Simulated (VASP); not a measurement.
# Settings for C₃O₂: self-consistent run

C₃O₂, molecule in box, 5 atoms in the cell. PBE; PAW potentials O, C (PBE set). VASP 6.6.1. The cell is changed on purpose: last atom moved by 0.05 Å along z.

Wanted: energy within 2 meV/atom; forces within 0.01 eV/Å.

What the run is for: forces; Accuracy asked: standard.

POSCAR:
```
C3O2
1.0
   10.0000000000      0.0000000000      0.0000000000
    0.0000000000     14.0000000000      0.0000000000
    0.0000000000      0.0000000000     12.0000000000
O C
2 3
Direct
    0.5311650000      0.3549178600      0.6079416700
    0.4714350000      0.6480821400      0.3977250000
    0.5168550000      0.4246892900      0.5579166700
    0.5010850000      0.5014892900      0.5028583300
    0.4855650000      0.5782964300      0.4519333400
```

The series start from Plane-wave cutoff (eV): 520; Precision mode (PREC): Accurate; Aspherical gradient terms in the spheres (LASPH): yes; Projection operators (LREAL): Auto, ROPT -0.00025; Delay and inner steps: defaults. Each series keeps the choices made before it, and each single choice may use up half of a tolerance.

## Plane-wave cutoff (eV)

| Plane-wave cutoff (eV) | Energy less reference (meV/atom) | Forces, largest deviation (eV/Å) | SCF iterations | Time (s) |
|---|---|---|---|---|
| 400 | -0.9 | 0.047 | 24 | 57 |
| 460 | 6.3 | 0.050 | 24 | 64 |
| 520 | 6.9 | 0.041 | 23 | 88 |
| 600 | 4.7 | 0.012 | 25 | 95 |
| 720 (reference) | 0.0 | 0.000 | 25 | 149 |

Chosen: 720; the next looser run is off by more than half of the tolerance, so convergence isn't shown beyond this value.

## Precision mode (PREC)

| Precision mode (PREC) | Energy less reference (meV/atom) | Forces, largest deviation (eV/Å) | SCF iterations | Time (s) |
|---|---|---|---|---|
| SingleN | 0.0 | 0.016 | 23 | 27 |
| Normal | 0.1 | 0.006 | 23 | 54 |
| Accurate (reference) | 0.0 | 0.000 | 25 | 149 |

Chosen: Accurate; the one before it in the list is off by more than half of the tolerance.

## Aspherical gradient terms in the spheres (LASPH)

| Aspherical gradient terms in the spheres (LASPH) | Energy less reference (meV/atom) | Forces, largest deviation (eV/Å) | SCF iterations | Time (s) |
|---|---|---|---|---|
| yes | 0.0 | 0.000 | 25 | 149 |
| no | 3.5 | 0.028 | 25 | 136 |

Chosen: yes; no other choice that stays within half of the tolerance saves 30 % of the time.

## Projection operators (LREAL)

| Projection operators (LREAL) | Energy less reference (meV/atom) | Forces, largest deviation (eV/Å) | SCF iterations | Time (s) |
|---|---|---|---|---|
| Auto, ROPT -0.005 | -4.8 | 0.162 | 25 | 142 |
| Auto, ROPT -0.002 | -1.9 | 0.091 | 25 | 138 |
| Auto, ROPT -0.001 | 0.6 | 0.028 | 25 | 134 |
| Auto, ROPT -0.0005 | 0.2 | 0.012 | 25 | 127 |
| Auto, ROPT -0.00025 | -0.5 | 0.002 | 25 | 149 |
| Auto, ROPT -0.0001 | -0.1 | 0.001 | 25 | 149 |
| False (reference) | 0.0 | 0.000 | 25 | 135 |

Chosen: Auto, ROPT -0.00025, the loosest value from which every tighter one stays within half of the tolerance.

## Delay and inner steps

| Delay and inner steps | Energy less reference (meV/atom) | Forces, largest deviation (eV/Å) | SCF iterations | Time (s) |
|---|---|---|---|---|
| defaults | 0.0 | 0.000 | 25 | 149 |
| NELMDL=-2 | 0.0 | 0.000 | 27 | 145 |
| NELMDL=-8 | 0.0 | 0.000 | 28 | 138 |
| NELMDL=-12 | 0.0 | 0.000 | 32 | 139 |
| NRMM=2 | 0.0 | 0.000 | 26 | 122 |
| NRMM=6 | 0.0 | 0.000 | 24 | 122 |
| WEIMIN=0.001 | 0.0 | 0.000 | 25 | 136 |

Chosen: defaults.

## All choices together

| Input | Energy less reference (meV/atom) | Forces, largest deviation (eV/Å) | Time (s) |
|---|---|---|---|
| the program's defaults (naive) | 4.1 | 0.041 | 17 |
| chosen settings | -0.5 | 0.002 | 149 |
| reference settings throughout | 0.0 | 0.000 | 135 |

The chosen settings stay within the tolerance of the reference run, but the reference itself isn't shown to be converged in: Plane-wave cutoff (eV).

## The input

INCAR:
```
SYSTEM = C3O2
GGA = PE
ISMEAR = 0
SIGMA = 0.03
LWAVE = .False.
LCHARG = .False.
ISIF = 0
PREC = Accurate
LASPH = .True.
LREAL = Auto
ALGO = Normal
EDIFF = 1E-6
NELM = 120
GGA_COMPAT = .False.
ENCUT = 720
EFERMI = MIDGAP
ROPT = -0.00025 -0.00025
```

KPOINTS:
```
k-points
0
Gamma
  1 1 1
```

Commands:
```
cat potpaw_PBE.64/O/POTCAR potpaw_PBE.64/C/POTCAR > POTCAR
mpirun -np 1 vasp_gam > vasp.out
```

The chosen input took VASP 6.6.1 149 s on 1 core (AMD EPYC 9R45 (Zen 5)), a shared host.

## An input that fails: damping step far too long

The electronic loop stops at its limit of 74 steps.

Changes against the starting input:
```
- ALGO = Normal
- NELM = 120
+ ALGO = Damped
+ NELM = 74
+ TIME = 4.0
```
